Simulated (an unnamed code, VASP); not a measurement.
# Cross-check of Y2SNO (Y2NOS MXene monolayer) between VASP and the unnamed code, part 2 of 2

Aim: how closely do two programs agree when they are given the same cell, functional and k mesh? The structure shown is the end of the unnamed-code relaxation below.

VASP 6.6.1 and the unnamed code.

So far: Starting point; the unnamed code: relaxation, PBE.

### 3. VASP: single point, PBE

Level of this step: PBE, zero-moment start; plane waves and PAW (S, Y_sv, N, O) (VASP).

The same cell, functional, mesh and smearing now go to VASP, with its own data sets.

Lines of VASP's logs that name or quote its potential files are left out.

Contents of INCAR:

```
SYSTEM = Y2SNO
PREC = Accurate
ENCUT = 520
EDIFF = 1E-06
NELM = 200
ISMEAR = -1
SIGMA = 0.05
LREAL = .FALSE.
ALGO = Normal
GGA = PE
NBANDS = 28
ISPIN = 2
MAGMOM = -0 -0 -0 -0 0
LASPH = .TRUE.
LMAXMIX = 4
LORBIT = 11
LWAVE = .FALSE.
LCHARG = .FALSE.
ISIF = 2
LDIPOL = .TRUE.
IDIPOL = 3
DIPOL = 0.5 0.5 0.341
LVHAR = .TRUE.
GGA_COMPAT = .FALSE.
NELMDL = -8
KPAR = 2
```

Contents of POSCAR:

```
Y2SNO
1.0
    3.5352166991      0.0000000000      0.0000000000
   -1.7676083495      3.0615874693      0.0000000000
    0.0000000000      0.0000000000     35.6943650188
S Y N O
1 2 1 1
Direct
    0.3333333333      0.6666666667      0.2541706198
    0.6666666667      0.3333333333      0.3089704243
    0.3333333333      0.6666666667      0.3893904514
    0.0000000000      0.0000000000      0.3409919118
    0.6666666667      0.3333333333      0.4095119491
```

Contents of KPOINTS:

```
Automatic mesh
0
Gamma
9 9 1
0 0 0
```

PAW data sets: S, Y_sv, N and O (PBE family, release 64).

Launch:

```
$ mpirun -np 2 vasp_std
```

Numbers of over 12 decimals in the logs are rounded to 6 here.

Output:

```text
[banner, memory and clock lines left out]
running    2 mpi-ranks, on    1 nodes
 distrk:  each k-point on    1 cores,    2 groups
 distr:  one band on    1 cores,    1 groups

 POSCAR found type information on POSCAR S Y N O
 POSCAR found :  4 types and       5 ions
 LDA part: xc-table for (Slater+PW92), standard interpolation
 POSCAR, INCAR and KPOINTS ok, starting setup
 FFT: planning ... GRIDC
 FFT: planning ... GRID_SOFT
 FFT: planning ... GRID
 WAVECAR not read
 entering main loop
       N       E                     dE             d eps       ncg     rms          rms(c)
DAV:   1     0.285710977686E+03    0.28571E+03   -0.16995E+04  1656   0.107E+03
DAV:   2     0.884472774116E+00   -0.28483E+03   -0.27620E+03  1736   0.267E+02
DAV:   3    -0.447755039738E+02   -0.45660E+02   -0.45131E+02  1984   0.887E+01
DAV:   4    -0.474470098283E+02   -0.26715E+01   -0.26602E+01  2192   0.226E+01
DAV:   5    -0.475299443512E+02   -0.82935E-01   -0.82896E-01  1984   0.374E+00
DAV:   6    -0.475331248498E+02   -0.31805E-02   -0.31803E-02  2112   0.701E-01
DAV:   7    -0.475331838890E+02   -0.59039E-04   -0.59039E-04  2000   0.986E-02
DAV:   8    -0.475331855930E+02   -0.17039E-05   -0.17038E-05  2064   0.155E-02    0.502E+01
DAV:   9    -0.403978893594E+02    0.71353E+01   -0.41727E+01  1584   0.320E+01    0.430E+01
DAV:  10    -0.411757674652E+02   -0.77788E+00   -0.26513E+01  1936   0.230E+01    0.256E+01
DAV:  11    -0.407970443777E+02    0.37872E+00   -0.21507E+01  1792   0.152E+01    0.110E+01
DAV:  12    -0.400525924226E+02    0.74445E+00   -0.16350E+01  1776   0.112E+01    0.337E+00
DAV:  13    -0.399133034248E+02    0.13929E+00   -0.70732E-01  1584   0.379E+00    0.272E+00
DAV:  14    -0.398734564350E+02    0.39847E-01   -0.13659E-01  1920   0.162E+00    0.199E+00
[...]
DAV:  28    -0.398367747620E+02   -0.14131E-04   -0.52745E-07  1420   0.312E-03    0.153E-03
DAV:  29    -0.398368232434E+02   -0.48481E-04   -0.23811E-06  1432   0.375E-03    0.218E-03
DAV:  30    -0.398368354007E+02   -0.12157E-04   -0.32669E-07  1368   0.203E-03    0.138E-03
DAV:  31    -0.398368402377E+02   -0.48369E-05   -0.12114E-07  1448   0.134E-03    0.447E-04
DAV:  32    -0.398368457806E+02   -0.55429E-05   -0.15348E-07  1328   0.115E-03    0.518E-04
DAV:  33    -0.398368482991E+02   -0.25185E-05   -0.72805E-08  1336   0.826E-04    0.664E-04
DAV:  34    -0.398368493198E+02   -0.10207E-05   -0.33549E-08  1340   0.584E-04    0.401E-04
DAV:  35    -0.398368501258E+02   -0.80592E-06   -0.36190E-08  1280   0.724E-04
   1 F= -.39836850E+02 E0= -.39827929E+02  d E =-.178420E-01  mag=     0.0001
```

OUTCAR, selected parts (step 3):

```text
ion  position               nearest neighbor table
   1  0.333  0.667  0.254-   2 2.83   2 2.83   2 2.83
   2  0.667  0.333  0.309-   4 2.34   4 2.34   4 2.34   1 2.83   1 2.83   1 2.83   3 3.52   3 3.52
                             3 3.52
   3  0.333  0.667  0.389-   5 2.16   5 2.16   5 2.16   4 2.67   4 2.67   4 2.67   2 3.52   2 3.52
                             2 3.52
   4  0.000  0.000  0.341-   2 2.34   2 2.34   2 2.34   3 2.67   3 2.67   3 2.67
   5  0.667  0.333  0.410-   3 2.16   3 2.16   3 2.16

  LATTYP: Found a hexagonal cell.
 ALAT       =     3.5352166991
 C/A-ratio  =    10.0967969030

 Subroutine GETGRP returns: Found  6 space group operations
 (whereof  6 operations were pure point group operations)

The static configuration has the point symmetry C_3v.

 Found     12 irreducible k-points:

   k-points           NKPTS =     12   k-points in BZ     NKDIM =     12   number of bands    NBANDS=     28

   dimension x,y,z NGX =    28 NGY =   28 NGZ =  270
   dimension x,y,z NGXF=    56 NGYF=   56 NGZF=  540

   ENCUT  =  520.0 eV  38.22 Ry    6.18 a.u.   6.57  6.57 66.37*2*pi/ulx,y,z

   NELECT =      39.0000    total number of electrons

 k-points in reciprocal lattice and weights: Automatic mesh
   0.00000000  0.00000000  0.00000000       0.012
   0.11111111  0.00000000  0.00000000       0.074
   0.22222222  0.00000000  0.00000000       0.074
   0.33333333  0.00000000  0.00000000       0.074
   0.44444444  0.00000000  0.00000000       0.074
   0.11111111  0.11111111  0.00000000       0.074
   0.22222222  0.11111111  0.00000000       0.148
   0.33333333  0.11111111  0.00000000       0.148
   0.44444444  0.11111111  0.00000000       0.074
   0.22222222  0.22222222  0.00000000       0.074
   0.33333333  0.22222222  0.00000000       0.148
   0.33333333  0.33333333  0.00000000       0.025

 dipolmoment           0.000000      0.000000     -0.079296 electrons x Angstroem

 average (electrostatic) potential at core
       1 -94.8190       2 -42.9563       3 -42.8424       4 -70.9059       5 -78.0050

 E-fermi :  -4.5316

 spin component 1
 k-point     1 :       0.0000    0.0000    0.0000
  band No.  band energies     occupation
    ...
     14      -7.2662      1.00000
     15      -6.4104      1.00000
     16      -5.4661      1.00000
     17      -5.4661      1.00000
     18      -5.0557      0.99997
     19      -3.7078      0.00000
     20      -3.7078      0.00000
     21      -0.2643      0.00000
     22       0.0035      0.00000
     23       0.0035      0.00000
    ...

 k-point     2 :       0.1111    0.0000    0.0000
  band No.  band energies     occupation
    ...
     14      -6.9950      1.00000
     15      -6.4310      1.00000
     16      -5.7156      1.00000
     17      -5.4393      1.00000
     18      -4.7951      0.99488
     19      -4.3132      0.01250
     20      -3.8673      0.00000
     21      -0.4505      0.00000
     22      -0.0149      0.00000
     23       0.1638      0.00000
    ...

 k-point     3 :       0.2222    0.0000    0.0000
  band No.  band energies     occupation
    ...
     15      -6.5631      1.00000
     16      -5.7205      1.00000
     17      -5.4112      1.00000
     18      -5.4078      1.00000
     19      -4.7216      0.97811
     20      -4.1692      0.00071
     21      -0.9778      0.00000
     22      -0.0179      0.00000
     23       0.5803      0.00000
     24       0.7912      0.00000
    ...

 k-point     4 :       0.3333    0.0000    0.0000
  band No.  band energies     occupation
    ...
     15      -6.4469      1.00000
     16      -6.2744      1.00000
     17      -5.4324      1.00000
     18      -5.3435      1.00000
     19      -5.0141      0.99994
     20      -4.3755      0.04221
     21      -1.3052      0.00000
     22       0.2546      0.00000
     23       1.0105      0.00000
     24       1.2464      0.00000
    ...

 k-point     5 :       0.4444    0.0000    0.0000
  band No.  band energies     occupation
    ...
     15      -6.1989      1.00000
     16      -6.1044      1.00000
     17      -5.4783      1.00000
     18      -5.4677      1.00000
     19      -5.1380      0.99999
     20      -4.4473      0.15614
     21      -1.4407      0.00000
     22       0.7960      0.00000
     23       1.0690      0.00000
     24       1.6546      0.00000
    ...

 k-point     6 :       0.1111    0.1111    0.0000
  band No.  band energies     occupation
    ...
     15      -6.5029      1.00000
     16      -5.7634      1.00000
     17      -5.4694      1.00000
     18      -5.0195      0.99994
     19      -4.6740      0.94517
     20      -4.2164      0.00183
     21      -0.6833      0.00000
     22      -0.2412      0.00000
     23       0.4195      0.00000
     24       0.7059      0.00000
    ...

  Total       -0.0565412     -0.0565412     -0.0762085     -0.0000000     -0.0000000     -0.0000000
  in kB       -0.2344838     -0.2344838     -0.3160468     -0.0000000     -0.0000000     -0.0000000
  external PRESSURE =      -0.2616715 kB  Pullay stress =       0.0000000 kB

  energy-cutoff  :      520.00
  volume of cell :      386.33
      direct lattice vectors                 reciprocal lattice vectors
     3.535216699  0.000000000  0.000000000     0.282868091  0.163313969  0.000000000
    -1.767608349  3.061587469  0.000000000     0.000000000  0.326627937  0.000000000
     0.000000000  0.000000000 35.694365019     0.000000000  0.000000000  0.028015627

 POSITION                                       TOTAL-FORCE (eV/Angst)
 -----------------------------------------------------------------------------------
     -0.00000      2.04106      9.07246        -0.000000     -0.000000      0.008020
      1.76761      1.02053     11.02850        -0.000000     -0.000000     -0.002051
     -0.00000      2.04106     13.89904        -0.000000      0.000000     -0.004347
      0.00000      0.00000     12.17149         0.000000     -0.000000     -0.000647
      1.76761      1.02053     14.61727         0.000000     -0.000000     -0.000975
 -----------------------------------------------------------------------------------
    total drift:                               -0.000000      0.000000      0.000526

  FREE ENERGIE OF THE ION-ELECTRON SYSTEM (eV)
  ---------------------------------------------------
  free  energy   TOTEN  =       -39.8368501258 eV

  energy  without entropy=      -39.8190080972  energy(sigma->0) =      -39.82792911

 vacuum level on the upper side and lower side of the slab         1.412         2.737

 total charge
# of ion       s       p       d       f       tot
--------------------------------------------------
    1        1.374   2.241   0.000   0.000   3.615
    2        2.202   6.481   1.078   0.085   9.846
    3        2.187   6.497   1.085   0.137   9.906
    4        1.250   2.387   0.000   0.000   3.637
    5        1.567   3.480   0.000   0.000   5.047
--------------------------------------------------
tot          8.578  21.086   2.163   0.222  32.050

 magnetization (x)
# of ion       s       p       d       f       tot
--------------------------------------------------
    1        0.000   0.000   0.000   0.000   0.000
    2       -0.000   0.000   0.000   0.000   0.000
    3        0.000   0.000   0.000   0.000   0.000
    4       -0.000  -0.000   0.000   0.000  -0.000
    5       -0.000  -0.000   0.000   0.000  -0.000
--------------------------------------------------
tot         -0.000   0.000   0.000   0.000   0.000

[... 6 further parts left out ...]
```

This run allows spin, but its moments start at zero, where symmetry between the spins tends to hold them. Its electron count is odd, so without a moment it is a metal by construction.

### 4. Comparison

Known differences besides the potentials themselves: the unnamed code cuts the interaction across the vacuum, VASP repeats the sheet with a dipole correction (LDIPOL); the cutoff is 420 eV in the unnamed code and 520 eV in VASP. Total energies have different zeros and are not compared.

The largest component of a force difference here is 8 meV/Å. Where the cell holds vacuum, a pressure given here is an average over it and none of the material.

### 5. Summary of results

```json
{
 "r.m.s. force difference (single point, PBE)": "2.8 meV/Å"
}
```

**Reading.** The r.m.s. force difference is 2.8 meV/Å (single point, PBE), within the 12 meV/Å picked in this series as the mark of a large difference. How closely two codes agree says nothing of how well the functional describes the real material.

[Lines on the potential files, build, host, timing and source positions are cut from VASP's logs without a mark.]

[Logs are printed without paths, hosts, clocks, repeated set-up lines and the standing remarks that a program may print on its own settings, such as how far it seeks lower states.]

[Hosts, paths, dates, database ids (printed as entryN), source tags and the programs' standing remarks are cut or masked in the printed files.]

[VASP runs that did not converge can be left out without a line of their own.]
